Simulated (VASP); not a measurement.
Shape and ions are relaxed at each volume.

Consider the following.

Space group P4₂/mnm (No. 136); a = b = 4.454 Å, c = 3.148 Å, α = β = γ = 90.00°

```tsv
atom	site	symmetry	x	y	z
Ir	2a	m.mm	0.0000	0.0000	0.0000
O	4f	m.2m	0.3090	0.3090	0.0000
```

Method: LDA (Ceperley-Alder, Perdew-Zunger), VASP's LDA PAW potentials (set 64) (plane waves; VASP). Settings: 520 eV cut-off, 7×7×10 Γ-centred mesh, first-order Methfessel-Paxton smearing of 0.10 eV, potentials Ir O.

Task: Give the energy at these volumes per atom, relative to the lowest: 9.78, 10.09, 10.40, 10.71, 11.02 Å³.

Result: 41.8, 10.1, 0.0, 8.2, 31.9 meV/atom. A third-order Birch-Murnaghan fit gives B0 = 311 GPa and B0′ = 4.6.

The compound is IrO2 in the rutile structure. It was relaxed first.
